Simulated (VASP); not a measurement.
Output of a VASP run:

OSZICAR:
```
       N       E                     dE             d eps       ncg     rms          rms(c)
DAV:   1     0.228697704658E+03    0.22870E+03   -0.18288E+04   976   0.134E+03
DAV:   2    -0.211455436166E+02   -0.24984E+03   -0.24425E+03  1128   0.324E+02
DAV:   3    -0.256831953717E+02   -0.45377E+01   -0.45020E+01  1008   0.501E+01
DAV:   4    -0.257200342860E+02   -0.36839E-01   -0.36831E-01  1032   0.439E+00
DAV:   5    -0.257206594279E+02   -0.62514E-03   -0.62513E-03  1040   0.575E-01    0.189E+01
DAV:   6    -0.244660313878E+02    0.12546E+01   -0.89934E+00  1000   0.282E+01    0.132E+01
DAV:   7    -0.241896286543E+02    0.27640E+00   -0.18433E+00   976   0.174E+01    0.580E+00
DAV:   8    -0.241442292392E+02    0.45399E-01   -0.83653E-02   968   0.425E+00    0.278E+00
DAV:   9    -0.241377721665E+02    0.64571E-02   -0.64718E-03  1000   0.687E-01    0.175E-01
DAV:  10    -0.241376691936E+02    0.10297E-03   -0.42639E-04  1008   0.268E-01    0.560E-02
DAV:  11    -0.241376668362E+02    0.23575E-05   -0.51388E-05  1000   0.850E-02    0.202E-02
DAV:  12    -0.241376659575E+02    0.87872E-06   -0.79250E-06  1008   0.387E-02    0.761E-03
DAV:  13    -0.241376655485E+02    0.40901E-06   -0.21375E-06  1016   0.216E-02    0.182E-03
DAV:  14    -0.241376655445E+02    0.39449E-08   -0.90767E-08   992   0.327E-03
   1 F= -.24137666E+02 E0= -.24137346E+02  d E =-.241377E+02
```

**OUTCAR**
```
------------------------ aborting loop because EDIFF is reached ----------------------------------------
  FORCE on cell =-STRESS in cart. coord.  units (eV):
  Direction    XX          YY          ZZ          XY          YZ          ZX
  --------------------------------------------------------------------------------------
  Total       -0.0084449     -0.0084449     -0.0084449      0.0000000      0.0000000     -0.0000000
  in kB       -0.2300438     -0.2300438     -0.2300438      0.0000000      0.0000000     -0.0000000
  external PRESSURE =      -0.2300438 kB  Pullay stress =       0.0000000 kB
  volume of cell :       58.82
      direct lattice vectors                 reciprocal lattice vectors
     3.888946067  0.000000000  0.000000000     0.257139076  0.000000000  0.000000000
     0.000000000  3.888946067  0.000000000     0.000000000  0.257139076  0.000000000
     0.000000000  0.000000000  3.888946067     0.000000000  0.000000000  0.257139076
  FREE ENERGIE OF THE ION-ELECTRON SYSTEM (eV)
  ---------------------------------------------------
  free  energy   TOTEN  =       -24.1376655445 eV

  energy  without entropy=      -24.1367064028  energy(sigma->0) =      -24.13734583

 reached required accuracy - stopping structural energy minimisation
```
(Selected blocks of OUTCAR.)

### POSCAR
```
Pd3Au
1
    3.8889460667     0.0000000000    -0.0000000000
   -0.0000000000     3.8889460667    -0.0000000000
    0.0000000000     0.0000000000     3.8889460667
Pd Au
3 1
Direct
  0.5000000000   0.5000000000   0.0000000000
  0.0000000000   0.5000000000   0.5000000000
  0.5000000000   0.0000000000   0.5000000000
  0.0000000000   0.0000000000   0.0000000000
```

### Question
Reconstruct the remaining input files.

### Answer
This is not unique; one that fits is the input of the run itself, LDA (Ceperley-Alder, Perdew-Zunger), plane waves, VASP's LDA PAW potentials (set 64).

KPOINTS:
```
Automatic mesh
0
Gamma
7 7 7
0 0 0
```

**INCAR**
```
! general
SYSTEM  = Pd3Au
PREC    = Accurate
ENCUT   = 400
LREAL   = F
LASPH   = T

! electronic loop
EDIFF   = 1E-8
NELM    = 100
ALGO    = Normal
LMAXMIX = 6

! smearing
ISMEAR  = 1
SIGMA   = 0.1

! ions
IBRION  = 1
NSW     = 30
ISIF    = 2
EDIFFG  = -0.001

! output
LWAVE   = F
LCHARG  = F
```

POTCAR, in this order: Pd Au (LDA.64 set). Program: vasp_std.

The structure comes from a computed database's Pd3Au entry (Pm-3m); how it stands against other phases isn't given here. It was relaxed first, which changed the volume by -6 %. The start is the result of an earlier pass. The electron count is odd and the run is not spin-polarised, which forces a metal.
